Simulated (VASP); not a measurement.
## BaZnBiB (an interface model): single point with PBE

Crystal: BaZnBiB (an interface model).

```
CELL_PARAMETERS angstrom
-3.94244 -0.02591 0.09480
-1.94877 3.29355 0.07577
0.41604 -0.14376 -16.65195
ATOMIC_POSITIONS crystal
Bi 0.73686 0.60006 0.93186
Bi 0.39695 0.26269 0.78505
Ba 0.86550 0.19412 0.11819
Ba 0.88108 0.19146 0.44629
B 0.54878 0.84402 0.58719
B 0.20575 0.49091 0.28425
Zn 0.52688 0.83056 0.27682
Zn 0.19560 0.54882 0.61264
```

The cell was built by a generator and needn't be a form met in nature.

- Program: VASP 6.6.1
- Task: single point
- Functional: PBE
- Potentials or basis: VASP PAW PBE potentials, release 64 (Bi_d, Ba_sv, B, Zn)
- Cutoff: 520 eV
- k mesh: 4 × 4 × 1
- Occupations: methfessel-paxton, width 0.15 eV
- Spin: no spin polarisation

* Pressure: -2.5 GPa
* Largest force: 0.898 eV/Å
* Band gap on the k mesh: none (metal or under the smearing width)

Forces in eV/Å, atoms in the order of the input:
```
Bi  -0.057  0.281 -0.461
Bi  -0.007 -0.141  0.887
Ba   0.171 -0.348 -0.470
Ba   0.068  0.059  0.070
B    0.001  0.174 -0.233
B    0.037  0.069  0.271
Zn  -0.120  0.020 -0.291
Zn  -0.094 -0.112  0.227
```

Stress tensor (GPa, compression positive):
```
-2.44  0.08  0.28
 0.08 -1.49  0.59
 0.28  0.59 -3.56
```

Levels at points of the mesh, in eV from the Fermi level:
| k point | band 39 | band 40 | band 41 | band 42 | band 43 | band 44 |
| --- | --- | --- | --- | --- | --- | --- |
| (0.00, 0.00, 0.00) | 1.35 | 1.39 | 1.60 | 1.69 | 1.89 | 2.24 |
| (0.50, 0.00, 0.00) | -0.25 | -0.18 | -0.08 | 0.07 | 0.35 | 0.51 |
| (0.00, 0.50, 0.00) | -0.58 | -0.36 | -0.31 | 0.02 | 0.17 | 0.66 |
| (0.50, 0.50, 0.00) | -0.26 | -0.20 | -0.08 | 0.01 | 0.15 | 0.22 |

Wall time 84 s on 1 thread of Intel(R) Xeon(R) 6975P-C (Granite Rapids), on a shared host, peak memory 0.37 GiB.

Caveat: the k mesh is coarse (spacing up to 0.48 Å⁻¹), so the values aren't converged; spin-orbit coupling is left out, which moves the levels of the heavy elements.
